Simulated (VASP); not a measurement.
All values below come from vdW-DF-cx, VASP's PBE PAW potentials (set 64) (plane waves; VASP).

The input files of a VASP run:

### KPOINTS
```
Automatic mesh
0
Gamma
10 10 10
0 0 0
```

**POSCAR**
```
Sn
1
    0.0000000000     3.2421138427     3.2421138427
    3.2421138427     0.0000000000     3.2421138427
    3.2421138427     3.2421138427     0.0000000000
Sn
2
Direct
  0.0000000000   0.0000000000   0.0000000000
  0.2500000000   0.2500000000   0.2500000000
```

INCAR:
```
! general
SYSTEM   = Sn
PREC     = Accurate
ENCUT    = 520
LREAL    = .False.
LASPH    = .True.

! electronic loop
EDIFF    = 1E-7
NELM     = 100
ALGO     = Normal
LMAXMIX  = 4

! smearing
ISMEAR   = 1
SIGMA    = 0.1

! functional
GGA      = CX
LUSE_VDW = .True.
AGGAC    = 0.0

! ions
ISIF     = 2

! output
LWAVE    = .False.
LCHARG   = .False.
```

POTCAR, in this order: Sn_d (PBE.64 set). Program: vasp_std.

Output of the run:

File OSZICAR:
```
       N       E                     dE             d eps       ncg     rms          rms(c)
DAV:   1     0.212278615106E+03    0.21228E+03   -0.15052E+04  1694   0.223E+03
DAV:   2     0.181041867907E+02   -0.19417E+03   -0.19203E+03  1696   0.441E+02
DAV:   3    -0.908291975273E+00   -0.19012E+02   -0.18863E+02  1916   0.146E+02
DAV:   4    -0.152334106173E+01   -0.61505E+00   -0.61401E+00  1922   0.284E+01
DAV:   5    -0.154709192014E+01   -0.23751E-01   -0.23750E-01  2284   0.515E+00    0.318E+00
DAV:   6    -0.149172566248E+01    0.55366E-01   -0.38211E-02  2092   0.275E+00    0.183E+00
DAV:   7    -0.146433186049E+01    0.27394E-01   -0.58478E-02  1796   0.275E+00    0.173E-01
DAV:   8    -0.146582480048E+01   -0.14929E-02   -0.59562E-03  1796   0.100E+00    0.639E-02
DAV:   9    -0.146623806174E+01   -0.41326E-03   -0.55713E-04  2116   0.153E-01    0.178E-02
DAV:  10    -0.146625065834E+01   -0.12597E-04   -0.35650E-05  1924   0.638E-02    0.570E-03
DAV:  11    -0.146625548282E+01   -0.48245E-05   -0.96138E-06  1730   0.186E-02    0.187E-03
DAV:  12    -0.146625564862E+01   -0.16579E-06   -0.19934E-07  1520   0.376E-03    0.747E-04
DAV:  13    -0.146625563005E+01    0.18565E-07   -0.85452E-08  1324   0.197E-03
   1 F= -.14662556E+01 E0= -.14662015E+01  d E =-.162478E-03
```

OUTCAR:
```
------------------------ aborting loop because EDIFF is reached ----------------------------------------
  FORCE on cell =-STRESS in cart. coord.  units (eV):
  Direction    XX          YY          ZZ          XY          YZ          ZX
  --------------------------------------------------------------------------------------
  Total        0.5686864      0.5686864      0.5686864      0.0000000      0.0000000     -0.0000000
  in kB       13.3680681     13.3680681     13.3680681      0.0000000      0.0000000     -0.0000000
  external PRESSURE =      13.3680681 kB  Pullay stress =       0.0000000 kB
  volume of cell :       68.16
      direct lattice vectors                 reciprocal lattice vectors
     0.000000000  3.242113843  3.242113843    -0.154220371  0.154220371  0.154220371
     3.242113843  0.000000000  3.242113843     0.154220371 -0.154220371  0.154220371
     3.242113843  3.242113843  0.000000000     0.154220371  0.154220371 -0.154220371
 POSITION                                       TOTAL-FORCE (eV/Angst)
 -----------------------------------------------------------------------------------
      0.00000      0.00000      0.00000         0.000000      0.000000      0.000000
      1.62106      1.62106      1.62106        -0.000000     -0.000000     -0.000000
 -----------------------------------------------------------------------------------
    total drift:                                0.000000      0.000000      0.000000
  FREE ENERGIE OF THE ION-ELECTRON SYSTEM (eV)
  ---------------------------------------------------
  free  energy   TOTEN  =        -1.4662556301 eV

  energy  without entropy=       -1.4660931519  energy(sigma->0) =       -1.46620147
```
(Selected blocks of OUTCAR.)

The compound is Sn in the diamond structure, grey tin, stable below 13 °C. This cell is one point of a volume scan, at 0.97 of the reference volume.
